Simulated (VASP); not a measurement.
# SrCd2Ge2 (P1) in VASP: notebook

One crystal, SrCd2Ge2, is run at these levels: PBE; tasks: single point, molecular dynamics.

All numbers are computed with VASP 6.6.1; they aren't measurements. Logs are shortened: lines on timing, memory, paths and dates and some standing lists are left out, and cuts for length are marked.

## 1. Starting point

The typed cell holds 5 atoms: a = 4.588 Å, b = 4.722 Å, c = 6.881 Å, α = 71.03°, β = 69.70°, γ = 89.75°.

The cell was built by a generator and needn't be a form met in nature.

## 2. Single point, PBE

Input file INCAR:

```
PREC     = Accurate       # precision mode
ENCUT    = 520            # plane-wave cutoff, eV
EDIFF    = 1E-6           # SCF threshold, eV
ISMEAR   = 1              # smearing method
SIGMA    = 0.15           # smearing width, eV
LREAL    = F              # projectors in reciprocal space
LASPH    = T              # aspherical terms in the spheres
NELM     = 100            # most SCF steps
ALGO     = Normal         # electronic algorithm
ISIF     = 2              # what is computed and relaxed
LWAVE    = F              # write WAVECAR
LCHARG   = T              # write CHGCAR
GGA      = PE             # functional
LELF     = T              # ELF
LVHAR    = T            
NBANDS   = 39             # bands
```

Input file KPOINTS:

```
Automatic mesh
0
Gamma
  4 3 3
```

Input file POSCAR:

```
SrCd2Ge2
1.0
    0.0102310000      4.5877580000     -0.0320950000
    4.7212940000      0.0102310000      0.0524350000
    2.2988970000      2.3399230000     -6.0485160000
Sr Ge Cd
1 2 2
Direct
    0.9926040035      0.9818049182      0.0173109099
    0.4183853496      0.3633019658      0.2318338351
    0.6888325798      0.6061297628      0.7701888087
    0.6963852023      0.2896638495      0.4959922468
    0.2767541353      0.7071591653      0.5187162383
```

Potentials or basis: VASP PAW PBE potentials, release 64 (Sr_sv, Ge_d, Cd).

Started as:

```
cat potpaw_PBE.64/Sr_sv/POTCAR potpaw_PBE.64/Ge_d/POTCAR potpaw_PBE.64/Cd/POTCAR > POTCAR
mpirun -np 1 vasp_std > vasp.out
```

OUTCAR:

```text
PREC = Accurate
   ENCUT = 520
   EDIFF = 1E-6
   ISMEAR = 1
   LREAL = F
   LASPH = T
   NELM = 100
   ISIF = 2
   GGA = PE

 ion  position               nearest neighbor table
   1  0.993  0.982  0.017-   2 3.37   3 3.41   3 3.45   2 3.49   2 3.61   4 3.65   5 3.69   2 3.70
                             4 3.74   3 3.79   5 3.81   4 3.85   3 3.85   5 3.86   5 3.93   4 4.10
   2  0.418  0.363  0.232-   4 2.50   3 2.80   5 2.85   5 3.01   4 3.13   1 3.37   1 3.49   1 3.61
                             1 3.70
   3  0.689  0.606  0.770-   5 2.59   4 2.75   2 2.80   5 2.92   4 3.16   1 3.41   1 3.45   1 3.79
                             1 3.85
   4  0.696  0.290  0.496-   2 2.50   5 2.75   3 2.75   2 3.13   3 3.16   5 3.29   5 3.40   1 3.65
                             1 3.74   1 3.85   1 4.10
   5  0.277  0.707  0.519-   3 2.59   4 2.75   2 2.85   3 2.92   2 3.01   4 3.29   4 3.40   1 3.69
                             1 3.81   1 3.86   1 3.93

  LATTYP: Found a triclinic cell.
 ALAT       =     6.9171926528
 B/A-ratio  =     0.6825885133
 C/A-ratio  =     0.6632577552
 COS(alpha) =     0.0043189673
 COS(beta)  =     0.3210803439
 COS(gamma) =     0.3621067238

  Lattice vectors:

 A1 = (   2.4326280000,   2.2580660000,   6.0688560000)
 A2 = (   4.7212940000,   0.0102310000,   0.0524350000)
 A3 = (   0.0102310000,   4.5877580000,  -0.0320950000)

Analysis of symmetry for initial positions (statically):
=====================================================================
 Subroutine PRICEL returns:
 Original cell was already a primitive cell.

 Routine SETGRP: Setting up the symmetry group for a
 triclinic supercell.

 Subroutine GETGRP returns: Found  1 space group operations
 (whereof  1 operations were pure point group operations)
 out of a pool of  2 trial point group operations.

The static configuration has the point symmetry C_1 .

Analysis of symmetry for dynamics (positions and initial velocities):
=====================================================================
 Subroutine PRICEL returns:
 Original cell was already a primitive cell.

 Routine SETGRP: Setting up the symmetry group for a
 triclinic supercell.

 Subroutine GETGRP returns: Found  1 space group operations
 (whereof  1 operations were pure point group operations)
 out of a pool of  2 trial point group operations.

The dynamic configuration has the point symmetry C_1 .

 Subroutine INISYM returns: Found  1 space group operations
[... 98 lines left out ...]
   LREAL  =      F    real-space projection
   EDIFFG = 0.1E-04   stopping-criterion for IOM
   NSW    =      0    number of steps for IOM
   IBRION =     -1    ionic relax: 0-MD 1-quasi-New 2-CG
   NFREE  =      0    steps in history (QN), initial steepest desc. (CG)
   ISIF   =      2    stress and relaxation
   ISYM   =      2    0-nonsym 1-usesym 2-fastsym
   POTIM  = 0.5000    time-step for ionic-motion
   TEBEG  =    0.0;   TEEND  =   0.0 temperature during run
   PSTRESS=    0.0 pullay stress
   NELECT =      62.0000    total number of electrons
   NUPDOWN=      -1.0000    fix difference up-down
   EMIN   =  10.00;   EMAX   =-10.00  energy-range for DOS
   EFERMI =   0.00;   METHOD = LEGACY
   ISMEAR =     1;   SIGMA  =   0.15  broadening in eV -4-tet -1-fermi 0-gaus
   EFERMI_NEDOS =   21; number of points for ismear=-14 and -15
   IALGO  =     38    algorithm
   IMIX   =      4    mixing-type and parameters
     AMIX     =   0.40;   BMIX     =  1.00
     AMIX_MAG =   1.60;   BMIX_MAG =  1.00
  volume/ion in A,a.u.               =      26.24       177.09
  Fermi-wavevector in a.u.,A,eV,Ry     =   1.275119  2.409626 22.122101  1.625929
  Thomas-Fermi vector in A             =   2.407849
   LORBIT       =      0    0 simple, 1 ext, 2 COOP (PROOUT), +10 PAW based schemes
   GGA     = PE    functional components
   LHFCALC =     F    Hartree Fock is set to
   AEXX    =    0.0000 exact exchange contribution
   IVDW    =     0    specifies the selected vdW correction
   LEPSILON=     F    determine dielectric tensor
   LRPA    =     F    only Hartree local field effects (RPA)
 non-spin polarized calculation
 Methfessel and Paxton  Order N= 1 SIGMA  =   0.15
  energy-cutoff  :      520.00
  volume of cell :      131.21
 maximum number of plane-waves:      3544
 NGX is ok and might be reduce to    36
   NGX = 17   NGY = 17   NGZ = 25

 number of electron      62.0000000 magnetization

 Free energy of the ion-electron system (eV)
  ---------------------------------------------------
  ext. energy  EPLUGINS =         0.00000000
  ---------------------------------------------------
  free energy    TOTEN  =       -12.88552574 eV

  energy without entropy =      -12.88293154  energy(sigma->0) =      -12.88466101

 E-fermi :   3.4496     XC(G=0):  -9.7605

 val. band max:        3.4153076081   @ k =   0.5000   0.3333   0.0000
 cond. band min:       3.4535397718   @ k =   0.5000   0.3333   0.3333
 fundamental gap:      0.0382321637
 Fermi energy:         3.4496452843

 k-point     1 :       0.0000    0.0000    0.0000
  band No.  band energies     occupation
      1     -32.7684      2.00000
      2     -21.0552      2.00000
      3     -21.0278      2.00000
      4     -21.0200      2.00000
      5     -21.0019      2.00000
      6     -20.9925      2.00000
[... 787 lines left out ...]
     38       7.5034      0.00000
     39       8.0907      0.00000

------------------------ aborting loop because EDIFF is reached ----------------------------------------

  FORCE on cell =-STRESS in cart. coord.  units (eV):
  Direction    XX          YY          ZZ          XY          YZ          ZX
  --------------------------------------------------------------------------------------
  -------------------------------------------------------------------------------------
  Total       -0.7534428      2.6151861     -1.0950830     -0.7794146     -0.2585740     -0.6791633
  in kB       -9.2001915     31.9336964    -13.3719160     -9.5173305     -3.1574137     -8.2931745
  external PRESSURE =       3.1205296 kB  Pullay stress =       0.0000000 kB

 VOLUME and BASIS-vectors are now :
 -----------------------------------------------------------------------------
  energy-cutoff  :      520.00
  volume of cell :      131.21
      direct lattice vectors                 reciprocal lattice vectors
     0.010231000  4.587758000 -0.032095000    -0.001406733  0.218562303  0.084018133
     4.721294000  0.010231000  0.052435000     0.210915447  0.000090701  0.080199031
     2.298897000  2.339923000 -6.048516000     0.001835905 -0.001158962 -0.165080381

 POSITION                                       TOTAL-FORCE (eV/Angst)
 -----------------------------------------------------------------------------------
      4.68534      4.60438     -0.08508        -0.035558      0.348884      0.118823
      2.25250      2.46564     -1.39663        -0.352860     -1.537301      1.318652
      4.63935      4.96858     -4.64882         0.469963     -0.601754     -1.006464
      2.51495      4.35839     -3.00718        -0.890441      1.841414     -0.652375
      4.53401      2.49067     -3.10927         0.808895     -0.051242      0.221364
 -----------------------------------------------------------------------------------
    total drift:                                0.000554      0.000419     -0.000673

  FREE ENERGIE OF THE ION-ELECTRON SYSTEM (eV)
  ---------------------------------------------------
  free  energy   TOTEN  =       -12.8855257376 eV

  energy  without entropy=      -12.8829315430  energy(sigma->0) =      -12.88466101
```

stdout:

```text
POSCAR found type information on POSCAR SrGeCd
 POSCAR found :  3 types and       5 ions
 scaLAPACK will be used
 LDA part: xc-table for (Slater+PW92), standard interpolation
 POSCAR, INCAR and KPOINTS ok, starting setup
 FFT: planning ... GRIDC
 FFT: planning ... GRID_SOFT
 FFT: planning ... GRID
 WAVECAR not read
 entering main loop
```

Run time: 90 s. Hardware: 1 thread of Intel Xeon Platinum 8259CL at 2.50GHz (Skylake/Cascade Lake), shared host; peak memory 0.3 GiB.

Results:

| Property | Result |
| --- | --- |
| Free energy | -12.8855 eV |
| Pressure | 0.3 GPa |
| Largest force | 2.147 eV/Å |
| Band gap on the k mesh | none (metal or under the smearing width) |

Forces on the atoms (eV/Å):
```
Sr  -0.036  0.349  0.119
Ge  -0.353 -1.537  1.319
Ge   0.470 -0.602 -1.006
Cd  -0.890  1.841 -0.652
Cd   0.809 -0.051  0.221
```

Stress tensor (GPa, compression positive):
```
-0.92 -0.95 -0.83
-0.95  3.19 -0.32
-0.83 -0.32 -1.34
```

Caveat: the k mesh is coarse (spacing up to 0.47 Å⁻¹), so the values aren't converged; forces of over 1 eV/Å show positions far from the minimum, so gaps and moduli don't describe the material at rest.

## 3. Single point, PBE

Input file INCAR:

```
PREC = Accurate
ENCUT = 520
EDIFF = 1E-7
ISMEAR = 1
SIGMA = 0.15
LREAL = False
LASPH = True
NELM = 100
ALGO = Normal
ISIF = 2
LWAVE = False
LCHARG = True
GGA = PE
LELF = True
LVHAR = True
NBANDS = 39
```

Input file KPOINTS:

```
regular mesh
0
Gamma
  4 3 3
```

Input file POSCAR:

```
SrCd2Ge2
1.0
    0.0102310000      4.5877580000     -0.0320950000
    4.7212940000      0.0102310000      0.0524350000
    2.2988970000      2.3399230000     -6.0485160000
Sr Ge Cd
1 2 2
Direct
    0.9939037145      0.9811197169      0.0139352649
    0.4135946184      0.3624626304      0.2287513844
    0.6841046917      0.6033007204      0.7734852207
    0.7020016662      0.2881269161      0.4978909193
    0.2762746166      0.7116004920      0.5193104785
```

Potentials or basis: VASP PAW PBE potentials, release 64 (Sr_sv, Ge_d, Cd).

Started as:

```
cat potpaw_PBE.64/Sr_sv/POTCAR potpaw_PBE.64/Ge_d/POTCAR potpaw_PBE.64/Cd/POTCAR > POTCAR
mpirun -np 1 vasp_std > vasp.out
```

Run time: 97 s. Hardware: 1 thread of Intel Xeon Platinum 8259CL at 2.50GHz (Skylake/Cascade Lake), shared host; peak memory 0.3 GiB.

Results (log left out):

| Item | Value |
| --- | --- |
| Free energy | -13.0491 eV |
| Pressure | -0.3 GPa |
| Largest force | 1.686 eV/Å |
| Band gap on the k mesh | none (metal or under the smearing width) |

Forces on the atoms (eV/Å):
```
Sr  -0.029  0.322  0.075
Ge  -0.249 -1.199  0.967
Ge   0.450 -0.523 -0.925
Cd  -0.833  1.423 -0.353
Cd   0.661 -0.024  0.237
```

Stress tensor (GPa, compression positive):
```
-1.34 -0.78 -0.68
-0.78  2.19  0.00
-0.68  0.00 -1.87
```

Levels at points of the mesh, in eV from the Fermi level:
```tsv
k point	band 27	band 28	band 29	band 30	band 31	band 32	band 33	band 34	band 35	band 36
(0.00, 0.00, 0.00)	-4.90	-1.70	-1.37	-0.55	-0.29	0.39	0.85	1.02	1.50	3.47
(0.50, 0.00, 0.00)	-4.86	-4.03	-1.28	-1.14	-0.25	0.10	1.13	1.61	2.50	3.18
```

Caveat: the k mesh is coarse (spacing up to 0.47 Å⁻¹), so the values aren't converged; forces of over 1 eV/Å show positions far from the minimum, so gaps and moduli don't describe the material at rest.

## 4. Single point, PBE

Input file INCAR:

```
PREC = Accurate
ENCUT = 520
EDIFF = 1E-6
ISMEAR = 1
SIGMA = 0.15
LREAL = False
LASPH = True
NELM = 100
ALGO = Normal
ISIF = 2
LWAVE = False
LCHARG = False
GGA = PE
NBANDS = 39
```

KPOINTS is that of step 3.

Input file POSCAR:

```
SrCd2Ge2
1.0
    0.0102310000      4.5877580000     -0.0320950000
    4.7212940000      0.0102310000      0.0524350000
    2.2988970000      2.3399230000     -6.0485160000
Sr Ge Cd
1 2 2
Direct
    0.9960244360      0.9804331856      0.0104264599
    0.4064848077      0.3619466102      0.2236167583
    0.6768365272      0.6007380204      0.7787788988
    0.7099860793      0.2848930556      0.5002604547
    0.2759266730      0.7173586512      0.5195730381
```

Started as:

```
cat potpaw_PBE.64/Sr_sv/POTCAR potpaw_PBE.64/Ge_d/POTCAR potpaw_PBE.64/Cd/POTCAR > POTCAR
mpirun -np 1 vasp_std > vasp.out
```

It took 2.4 min on 1 thread of Intel Xeon Platinum 8259CL at 2.50GHz (Skylake/Cascade Lake), shared host; peak memory 0.29 GiB.

It converged, with:

- Free energy: -13.2328 eV
- Pressure: -1.1 GPa
- Largest force: 1.202 eV/Å
- Band gap on the k mesh: none (metal or under the smearing width)

Forces on the atoms (eV/Å):
```
Sr  -0.016  0.276  0.023
Ge  -0.126 -0.797  0.533
Ge   0.396 -0.427 -0.731
Cd  -0.734  0.949 -0.062
Cd   0.480 -0.001  0.237
```

Stress tensor (GPa, compression positive):
```
-1.87 -0.57 -0.54
-0.57  0.94  0.31
-0.54  0.31 -2.46
```

Levels at points of the mesh, in eV from the Fermi level:
```tsv
k point	band 28	band 29	band 30	band 31	band 32	band 33	band 34	band 35
(0.00, 0.00, 0.00)	-1.66	-1.35	-0.59	-0.38	0.41	0.76	0.96	1.60
(0.50, 0.00, 0.00)	-4.03	-1.37	-1.19	-0.36	0.18	1.17	1.60	2.46
```

Caveat: the k mesh is coarse (spacing up to 0.47 Å⁻¹), so the values aren't converged; forces of over 1 eV/Å show positions far from the minimum, so gaps and moduli don't describe the material at rest.

(Part 1 of 2 ends here.)
